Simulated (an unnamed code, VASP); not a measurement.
# SbP in two plane-wave programs

Wanted: the spread between two codes on one cell, functional and k mesh. The cell is generated by rule, not measured, and may not be a known phase. The cell is taken from a series of runs on this material, whose earlier steps may have relaxed, scaled, displaced or heated it; both programs get it as it stands.

Program: the unnamed code. Level of theory: plane waves, with VASP 6.6.1 beside it; r2SCAN. Results are calculated unless marked as measured.

The structure was built from a prototype and need not be the compound's stable phase.

## Step 1: The structure

The structure is hexagonal, space group P6_3mc (No. 186). The conventional cell has a = 3.810 Å, b = 3.810 Å, c = 7.138 Å, α = 90.00°, β = 90.00°, γ = 120.00°. Nearest to Sb lie 3 P at 2.43 Å. Nearest to P lie 3 Sb at 2.43 Å. Farther neighbours are not listed.

## Step 2: unnamed code: single point, r2SCAN, pair 1

The unnamed code runs on its default PAW (the set named soft_2) files.

With cell and atoms fixed, the geometry can't cause a difference; cores, projectors, grids and the points listed under the comparison can.

Input file input.yaml:

```yaml
crystal:
  lattice:
    - [3.8101862182, 2.9157e-06, 0.0]
    - [-1.9050956341, 3.2997166003, 0.0]
    - [0.0, 0.0, 7.137504629]
  atoms:
    - { symbol: Sb, position: [0.0, 0.0, 0.021384257] }
    - { symbol: Sb, position: [0.0, 0.0, 0.521384257] }
    - { symbol: P, position: [0.3333333333, 0.6666666667, 0.1659370072] }
    - { symbol: P, position: [0.6666666667, 0.3333333333, 0.6659370072] }
kpoints:
  mp_grid: { grid: [12, 12, 6] }
hamiltonian:
  xc: r2scan
scf:
  occupations: { method: methfessel_paxton, width: 0.2 }
output:
  forces: true
  stress: true
  eigenvalues: true
```

Launch:

```console
> dft run input.yaml --threads 4 --pin off --max-ram 7168MiB --backend cpu --events-out ev --progress --plain --runs-dir out
```

Numbers of over 12 decimals in the logs are rounded to 6 here.

What it wrote:

```text
Engine: dft, aarch64-unknown-linux-gnu
Pseudopotentials: kind: paw
Pseudopotential: Sb, paw, valence charge 15, recommended cutoff 500 eV (meta_gga), Sb.paw
Pseudopotential: P, paw, valence charge 5, recommended cutoff 500 eV (meta_gga), P.paw
Functional definition: r2SCAN
  parameter k0 = 0.174
  parameter k1 = 0.065
  parameter a1 = 4.9479
  exchange = r2scan_x(k0 = k0, k1 = k1, a1 = a1)
  correlation = r2scan_c
Crystal: 4 atoms, lattice volume = 89.737 Å³
Basis set: ecut = 500 eV, 2229 PW (Γ), exchange–correlation on 120×120×216 points (64 copies of the dense FFT grid, shifted against one another)
Bands: 24, of which v1, the nominal top of the filled ones, is band 20 counted from 1 (19 counted from 0)
Symmetry: 12 space group operations
Space group: P63mc (ITA 186), of the structure as read, at distance tolerance 4.5e-5 Å
k-points: 76 of 864 (time reversal used)
Non-local potential: Sb, projectors of the file, l = 0: 2, l = 1: 2, l = 2: 2, l = 3: 2
Non-local potential: P, projectors of the file, l = 0: 2, l = 1: 2, l = 2: 2
PAW form: soft (Blöchl's): semilocal exchange-correlation on the pseudo side does not see the compensation charge
PAW frozen core: Sb, regenerated for the run's functional (the file was generated under x = pbe(κ = 0.804, μ = 0.219515), c = pbe(β = 0.066725))
PAW frozen core: P, regenerated for the run's functional (the file was generated under x = pbe(κ = 0.804, μ = 0.219515), c = pbe(β = 0.066725))
PAW one-centre angular grid: Sb, 590 points (default); XC on 160 Gauss nodes
PAW one-centre angular grid: P, 302 points (default); XC on 160 Gauss nodes
Initial density: superposition of atomic densities (neutral atoms: chi_scale 0, normalization atom), corrected by the library's trained network
Initial wavefunctions: pseudopotential atomic-orbital guess
Functional: x = r2scan, c = r2scan; τ floored in thin density (d = 2e-4 eV/Å³)
SCF iter   1: F=—  HF=-14514.562224 eV  |F-HF|=—  |Δ(HF+E_count)|=         —  Δρ=7.17e-3  dr2=5.47e-2  dr2_τ=2.02e-2  ethr=1.77e-3  ⟨swp⟩=7.3  Hψ=9112  notcnv=0
preconditioner: auto → Kerker (q_TF=auto, 2.385 Å⁻¹)  [metal: Δε(μ)=0.054 eV  Ē_g=8.889 eV  σ=0.200 eV  W_gap=0.23  n_scr=22 (ndim 8)  ℏωp=17.5 eV  f_vac=0.000  D(μ)=0.91/eV (n_scr^D=2)]
SCF iter   2: F=—  HF=-14514.605515 eV  |F-HF|=—  |Δ(HF+E_count)|=   4.33e-2  S|Δr|=    0.00e0  Δρ=4.22e-3  dr2=2.08e-2  dr2_τ=2.17e-4  ethr=1.37e-4  ⟨swp⟩=3.0  Hψ=4331  notcnv=0
SCF iter   3: F=—  HF=-14514.603589 eV  |F-HF|=—  |Δ(HF+E_count)|=   1.93e-3  S|Δr|=    0.00e0  Δρ=1.17e-3  dr2=1.63e-3  dr2_τ=2.89e-5  ethr=5.21e-5  ⟨swp⟩=3.0  Hψ=3441  notcnv=0
SCF iter   4: F=—  HF=-14514.603453 eV  |F-HF|=—  |Δ(HF+E_count)|=   1.36e-4  S|Δr|=    0.00e0  Δρ=4.29e-4  dr2=2.20e-4  dr2_τ=3.86e-6  ethr=4.08e-6  ⟨swp⟩=3.0  Hψ=3723  notcnv=0
SCF iter   5: F=—  HF=-14514.603568 eV  |F-HF|=—  |Δ(HF+E_count)|=   1.15e-4  S|Δr|=    0.00e0  Δρ=1.54e-4  dr2=2.75e-5  dr2_τ=4.29e-7  ethr=5.50e-7  ⟨swp⟩=2.0  Hψ=2452  notcnv=0
SCF iter   6: F=—  HF=-14514.603581 eV  |F-HF|=—  |Δ(HF+E_count)|=   1.30e-5  S|Δr|=    0.00e0  Δρ=2.91e-5  dr2=7.95e-7  dr2_τ=1.98e-8  ethr=6.86e-8  ⟨swp⟩=2.0  Hψ=2625  notcnv=0
SCF iter   7: F=-14514.603582 eV  HF=-14514.603582 eV  |F-HF|=2.85e-8  |Δ(HF+E_count)|=   4.86e-7  S|Δr|=    0.00e0  Δρ=8.94e-6  dr2=8.43e-8  dr2_τ=2.25e-9  ethr=2.50e-10  ⟨swp⟩=8.8  Hψ=10356  notcnv=0
SCF 1 converged in 7 iterations: F = -14514.603582 eV  dr2 = 8.43e-8
  greatest PAW one-centre occupation: 0.994 electrons in one spin orbital (limit 2), on the Sb atom at site 1 (counted from 0), in its partial waves of l = 2
SCF converged after 7 iterations
Stability not checked: this state was not tested for a lower state beside it, because cold or Methfessel-Paxton smearing, or corrected tetrahedra, fill the levels in a way that the test cannot read (fill_not_monotonic; see scf.lower_state_search)
Free energy (F): -14514.603582 eV
Harris-Foulkes:  -14514.603582 eV  (|F-HF|=2.85e-8)
Internal energy: -14514.604530 eV  (E = F + TS)
E sigma→0 (E₀):  -14514.603819 eV
Entropy (-TS):   0.000949 eV (0.237 meV/atom)
Fermi energy:    10.708715 eV
--- Per-component energies (eV) ---
  E_band       = -325.560623
  E_kinetic    = 562.198534
  E_local      = -3438.591169  (includes V_loc(G=0)·N_el)
  E_nonlocal   = 796.421174
  E_hartree    = 1552.951501
  E_xc         = -374.779274
  E_vxc        = -340.148371  (∫ρ·V_xc dr)
  E_paw        = -10356.876993  (= ΣΔE_a)
  E_vpaw       = -1031.096465  (= ΣTr[D̂ρ^β])
  E_aug_tail   = -0.000000  (compensation charges beyond the density's cutoff)
  E_vtau       = 19.750232  (kinetic-family band-sum trace: ∫τ·v_τ [+ j·A + Jᵃ·Aᵃ] dr)
  E_ewald      = -3256.758693
  E_core_change = 0.830390  (= ΣΔE_core)
  E_smearing   = 0.000949  (= −TS)
  E_closure    = -0.000000  (closes the sum)
  Σ components = -14514.603582   (vs F -14514.603582, Δ=0.00e0)
--- Forces (eV/Å), atoms counted from 1 ---
  atom   1  Sb    -0.00000000    -0.00000000    -2.86964060
  atom   2  Sb     0.00000000    -0.00000000    -2.86964060
  atom   3  P      0.00000000    -0.00000000     2.86953875
  atom   4  P     -0.00000000     0.00000000     2.86953875
  max |Σ_I F_I| component: 2.04e-4 eV/Å
--- Stress (GPa, compression-positive) ---
       16.179087      -0.000000       0.000000
       -0.000000      16.179087       0.000000
        0.000000       0.000000      18.842799
  P = ⅓ Tr σ = 17.0670 GPa (170.670 kbar)
--- Band table (eV; the first three rows and the last of 76) ---
  k-point 0: bands = [... 16 lower, 7.7292, 7.7292, 8.3977, 10.1139, 11.2747, 12.1696, 12.1696, 12.3874]
  k-point 1: bands = [... 16 lower, 7.7008, 7.7008, 8.8005, 10.0678, 11.4693, 12.1584, 12.1584, 12.3487]
  k-point 2: bands = [... 16 lower, 7.6228, 7.6228, 9.3452, 9.9323, 11.9741, 12.1496, 12.1496, 12.2613]
  k-point 75: bands = [... 16 lower, 7.4351, 7.4351, 7.7460, 7.7460, 11.5649, 11.5649, 14.7610, 14.7610]
```

The job ended after 10 s (4 threads of Arm Neoverse V1, shared host; peak memory 0.59 GiB).

Reading the cycles: dr2 is the Hartree energy of the density residual (eV), the measure of convergence; HF is the Harris–Foulkes estimate of the energy, which meets the free energy F at convergence.

The run ends at a pressure of 17.07 GPa, with forces up to 2.9 eV/Å.

## Step 3: VASP: single point, r2SCAN, pair 1

The same cell, functional, mesh and smearing now go to VASP, with its own data sets.

Lines of VASP's logs that name or quote its potential files are left out.

Input file INCAR:

```
SYSTEM = SbP
PREC = Accurate
ENCUT = 550
EDIFF = 1E-06
NELM = 120
ISMEAR = 1
SIGMA = 0.2
LREAL = .FALSE.
ALGO = Normal
METAGGA = R2SCAN
LASPH = .TRUE.
NBANDS = 16
LORBIT = 11
LWAVE = .FALSE.
LCHARG = .FALSE.
ISIF = 2
GGA_COMPAT = .FALSE.
LMIXTAU = .TRUE.
KPAR = 2
```

Input file POSCAR:

```
SbP
1.0
    3.8101862182      0.0000029157      0.0000000000
   -1.9050956341      3.2997166003      0.0000000000
    0.0000000000      0.0000000000      7.1375046290
Sb P
2 2
Direct
    0.0000000000      0.0000000000      0.0213842570
    0.0000000000      0.0000000000      0.5213842570
    0.3333333333      0.6666666667      0.1659370072
    0.6666666667      0.3333333333      0.6659370072
```

Input file KPOINTS:

```
Automatic mesh
0
Gamma
12 12 6
0 0 0
```

The projector-augmented-wave data sets are Sb and P (PBE family, release 64).

Launch:

```console
> mpirun -np 2 vasp_std
```

What it wrote:

```text
[banner, memory and clock lines left out]
running    2 mpi-ranks, on    1 nodes
 distrk:  each k-point on    1 cores,    2 groups
 distr:  one band on    1 cores,    1 groups

 POSCAR found type information on POSCAR SbP
 POSCAR found :  2 types and       4 ions
|                                                                             |
|               ----> ADVICE to this user running VASP <----                  |
|                                                                             |
|     You enforced a specific xc type in the INCAR file but a different       |
|     [... a line on the potential file left out ...]
|     I HOPE YOU KNOW WHAT YOU ARE DOING!                                     |
|                                                                             |

 LDA part: xc-table for (None), standard interpolation
 POSCAR, INCAR and KPOINTS ok, starting setup
 FFT: planning ... GRIDC
 FFT: planning ... GRID_SOFT
 FFT: planning ... GRID
 WAVECAR not read
 entering main loop
       N       E                     dE             d eps       ncg     rms          rms(c)
DAV:   1     0.407279482551E+02    0.40728E+02   -0.80955E+03  2432   0.110E+03
DAV:   2    -0.648896324592E+02   -0.10562E+03   -0.10221E+03  3272   0.183E+02
DAV:   3    -0.706439341814E+02   -0.57543E+01   -0.57026E+01  3360   0.472E+01
DAV:   4    -0.707002059435E+02   -0.56272E-01   -0.56241E-01  2872   0.549E+00
DAV:   5    -0.707010889722E+02   -0.88303E-03   -0.88302E-03  3248   0.692E-01    0.861E+00
DAV:   6    -0.685661579294E+02    0.21349E+01   -0.11295E+00  2544   0.607E+00    0.600E+00
DAV:   7    -0.667521509010E+02    0.18140E+01   -0.60678E-01  2728   0.486E+00    0.189E+00
DAV:   8    -0.672470970328E+02   -0.49495E+00   -0.44046E-01  2880   0.442E+00    0.533E-01
DAV:   9    -0.672788009736E+02   -0.31704E-01   -0.64121E-02  2504   0.201E+00    0.373E-01
DAV:  10    -0.672823049970E+02   -0.35040E-02   -0.44640E-02  2440   0.184E+00    0.123E-01
DAV:  11    -0.672936525149E+02   -0.11348E-01   -0.27082E-02  2448   0.145E+00    0.578E-02
DAV:  12    -0.672943246302E+02   -0.67212E-03   -0.12695E-03  2856   0.299E-01    0.470E-02
DAV:  13    -0.672947184447E+02   -0.39381E-03   -0.18606E-04  2776   0.113E-01    0.149E-02
DAV:  14    -0.672944334915E+02    0.28495E-03   -0.53828E-04  2464   0.211E-01    0.126E-02
DAV:  15    -0.672947945112E+02   -0.36102E-03   -0.24579E-04  2480   0.131E-01    0.951E-03
DAV:  16    -0.672948016103E+02   -0.70991E-05   -0.53319E-06  3120   0.168E-02    0.549E-03
DAV:  17    -0.672947964740E+02    0.51363E-05   -0.38121E-06  2480   0.160E-02    0.303E-03
DAV:  18    -0.672948047539E+02   -0.82799E-05   -0.41712E-06  2472   0.168E-02    0.108E-03
DAV:  19    -0.672948047398E+02    0.14126E-07   -0.23187E-07  1264   0.430E-03
   1 F= -.67294805E+02 E0= -.67295025E+02  d E =0.659477E-03
```

OUTCAR, selected parts (step 3):

```text
ion  position               nearest neighbor table
   1  0.000  0.000  0.021-   3 2.43   3 2.43   3 2.43   4 3.36   4 3.36   4 3.36   2 3.57   2 3.57

  LATTYP: Found a hexagonal cell.
 ALAT       =     3.8101862182
 C/A-ratio  =     1.8732692368

 Subroutine GETGRP returns: Found 12 space group operations
 (whereof  6 operations were pure point group operations)

The static configuration has the point symmetry C_3v.
 The point group associated with its full space group is C_6v.

 Found     76 irreducible k-points:

   k-points           NKPTS =     76   k-points in BZ     NKDIM =     76   number of bands    NBANDS=     16

   dimension x,y,z NGX =    30 NGY =   30 NGZ =   56
   dimension x,y,z NGXF=    60 NGYF=   60 NGZF=  112

   ENCUT  =  550.0 eV  40.42 Ry    6.36 a.u.   7.29  7.29 13.65*2*pi/ulx,y,z

   NELECT =      20.0000    total number of electrons

 k-points in reciprocal lattice and weights: Automatic mesh
   0.00000000  0.00000000  0.00000000       0.001
   0.08333333 -0.00000000  0.00000000       0.007
   0.16666667 -0.00000000  0.00000000       0.007
   0.25000000 -0.00000000  0.00000000       0.007
   0.33333333 -0.00000000  0.00000000       0.007
   0.41666667  0.00000000  0.00000000       0.007
   0.50000000 -0.00000000  0.00000000       0.003
   0.08333333  0.08333333  0.00000000       0.007
   0.16666667  0.08333333  0.00000000       0.014
[...]
0.33333333  0.25000000  0.50000000       0.014
   0.33333333  0.33333333  0.50000000       0.002

 average (electrostatic) potential at core
       1 -90.3307       2 -90.3307       3 -84.0373       4 -84.0373

 E-fermi :   8.3699

 k-point     1 :       0.0000    0.0000    0.0000
  band No.  band energies     occupation
    ...
      6       4.9475      2.00000
      7       5.3734      2.00000
      8       5.3734      2.00000
      9       6.0747      2.00000
     10       7.7369      2.00007
     11       8.9054     -0.00101
     12       9.8515     -0.00000
     13       9.8515     -0.00000
     14      10.0639     -0.00000
     15      10.0639     -0.00000
    ...

 k-point     2 :       0.0833   -0.0000    0.0000
  band No.  band energies     occupation
    ...
      6       4.7198      2.00000
      7       5.2035      2.00000
      8       5.2779      2.00000
      9       6.1923      2.00000
     10       8.4158      0.62259
     11       9.0901     -0.00000
     12       9.4468     -0.00000
     13      10.0335     -0.00000
     14      10.0773     -0.00000
     15      10.3747     -0.00000
    ...

 k-point     3 :       0.1667   -0.0000    0.0000
  band No.  band energies     occupation
    ...
      6       4.2505      2.00000
      7       4.9808      2.00000
      8       5.3547      2.00000
      9       6.4475      2.00000
     10       8.2231      1.94221
     11       8.7137     -0.03544
     12       9.6966     -0.00000
     13      10.4513     -0.00000
     14      10.9027     -0.00000
     15      11.1334     -0.00000
    ...

  Total        9.4432318      9.4432318     10.6022465      0.0000000      0.0000000     -0.0000000
  in kB      168.6016407    168.6016407    189.2949555      0.0000000      0.0000000     -0.0000000
  external PRESSURE =     175.4994123 kB  Pullay stress =       0.0000000 kB

  energy-cutoff  :      550.00
  volume of cell :       89.74
      direct lattice vectors                 reciprocal lattice vectors
     3.810186218  0.000002916  0.000000000     0.262454248  0.151528298  0.000000000
    -1.905095634  3.299716600  0.000000000    -0.000000232  0.303056195  0.000000000
     0.000000000  0.000000000  7.137504629     0.000000000  0.000000000  0.140104988

 POSITION                                       TOTAL-FORCE (eV/Angst)
 -----------------------------------------------------------------------------------
      0.00000      0.00000      0.15263        -0.000000      0.000000     -2.972244
      0.00000      0.00000      3.72138         0.000000     -0.000000     -2.972244
     -0.00000      2.19981      1.18438        -0.000000     -0.000000      2.972244
      1.90509      1.09991      4.75313         0.000000      0.000000      2.972244
 -----------------------------------------------------------------------------------
    total drift:                               -0.000000     -0.000000     -0.001966

  FREE ENERGIE OF THE ION-ELECTRON SYSTEM (eV)
  ---------------------------------------------------
  free  energy   TOTEN  =       -67.2948047398 eV

  energy  without entropy=      -67.2954642165  energy(sigma->0) =      -67.29502457

 total charge
# of ion       s       p       d       tot
------------------------------------------
    1        1.203   1.203   0.082   2.487
    2        1.203   1.203   0.082   2.487
    3        1.080   1.480   0.000   2.560
    4        1.080   1.480   0.000   2.560
--------------------------------------------------
tot          4.565   5.365   0.164  10.094

[... 3 further parts left out ...]
```

The run ends at a pressure of 17.55 GPa, with forces up to 3.0 eV/Å.

## Step 4: Side by side

Known differences besides the potentials themselves: VASP keeps PBE cores, the unnamed code makes them for the functional; the data sets hold 40 valence electrons in the unnamed code (on its default PAW (the set named soft_2) files) and 20 in VASP; the cutoff is 500 eV in the unnamed code and 550 eV in VASP. Total energies have different zeros and are not compared.

Both answers:

```
      quantity  unnamed  VASP  difference
pressure (GPa)   17.07  17.55       -0.48
```

Forces (eV/Å; atoms numbered as in POSCAR):

```csv
atom,"unnamed code x, y, z","VASP x, y, z"
Sb1,"0.000, 0.000, -2.870","0.000, 0.000, -2.972"
Sb2,"0.000, 0.000, -2.870","0.000, 0.000, -2.972"
P3,"0.000, 0.000, 2.870","0.000, 0.000, 2.972"
P4,"0.000, 0.000, 2.870","0.000, 0.000, 2.972"
```

The forces differ by 59 meV/Å r.m.s., which is 3.5 % of the r.m.s. force of 1.716 eV/Å (both taken over all components).

## Step 5: What the set-up changes

Further runs change the set-up of one program: the unnamed code's method, potentials or start, or VASP's data sets, cutoff or form of LDA. The table gives the unnamed code less VASP for each quantity, since a change that brings one quantity closer may part another.

```csv
run,r.m.s. force difference (meV/Å),pressure (GPa)
as above,59,-0.48
VASP with the data sets Sb_d_GW and P,7.6,0.17
```

[end of part 1 of 2]

[Lines on the potential files, build, host, timing and source positions are cut from VASP's logs without a mark.]

[Logs are printed without paths, hosts, clocks, repeated set-up lines and the standing remarks that a program may print on its own settings, such as how far it seeks lower states.]

[Hosts, paths, dates, database ids (printed as entryN), source tags and the programs' standing remarks are cut or masked in the printed files.]

[VASP runs that did not converge can be left out without a line of their own.]
